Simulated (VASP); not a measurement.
Runs of VASP 6.6.1 on FeIrO. The structure is hexagonal, space group P-6m2 (No. 187). The conventional cell has a = 3.584 Å, b = 3.584 Å, c = 3.078 Å, α = 90.00°, β = 90.00°, γ = 120.00°. Around Fe (site symmetry -6m2) lie 3 Ir at 2.07 Å. Ir (site symmetry -6m2) is surrounded by 3 Fe at 2.07 Å. O (site symmetry -6m2) has 6 Ir at 2.58 Å and 6 Fe at 2.58 Å as nearest neighbours. The cell was built by a generator and needn't be a form met in nature.

```csv
task,level,potentials or basis,spin,U,cell,k mesh,cutoff (eV),smearing,other keys,gap on the mesh (eV),pressure (GPa),moment (μB)
band structure,RPBE+D3+U,"VASP PAW PBE potentials, release 64 (Fe, Ir, O)","collinear, antiferromagnetic start","Fe d U = 6.2 eV, Ir d U = 2 eV",as given,9 × 9 × 9,520,fermi-dirac 0.02 eV,ALGO = Conjugate,-,-,(a)
single point,PBE,"VASP PAW PBE potentials, release 64 (Fe, Ir, O)","collinear, ferromagnetic start",-,as given,9 × 9 × 9,520,fermi-dirac 0.05 eV,-,none,40.2,0.56
relaxation of cell and atoms,PBE,"VASP PAW PBE potentials, release 64 (Fe, Ir, O)","collinear, ferromagnetic start",-,relaxed,9 × 9 × 9,600,gaussian 0.05 eV,-,none,0.0,2.76
phonons,BLYP+D3(BJ),"VASP PAW PBE potentials, release 64 (Fe, Ir, O_s)","collinear, antiferromagnetic start",-,relaxed,7 × 7 × 7,480,fermi-dirac 0.05 eV,-,-,-,2.49
```

**Question.** Fill in the values left out.

**Answer.** (a) 4.72.

Caveats: a cell with one magnetic atom can't hold antiferromagnetic order, which such compounds often take; the PAW data sets were made with another functional, which shifts forces and pressure a little (some runs); semilocal functionals often make such compounds metallic where correlation or magnetic order opens a gap, which also shifts bond lengths (some runs); spin-orbit coupling is left out, which moves the levels of the heavy elements (some runs); pairwise dispersion overbinds metals, which lowers pressure and volume (some runs); the pressure on the cell as given is tens of GPa (some runs); some modes are imaginary (some runs).

A k mesh can miss the band edges, and the runs leave out spin-orbit coupling on Ir.

A gap of «none» marks a metal or a gap under the smearing width.

Wall time of the runs: PBE single point (3 atoms), 75 s; RPBE+D3+U band structure (3 atoms), 2.5 min; PBE cell relaxation (3 atoms), 8.5 min; BLYP+D3(BJ) phonon run, 23 min. They ran on one MPI rank of Intel Xeon Platinum 8375C (Ice Lake). Launch command: `mpirun -np 1 vasp_std > vasp.out`. The times give a sense of scale, and aren't a controlled comparison. The hosts were shared with other jobs, which can slow a run.
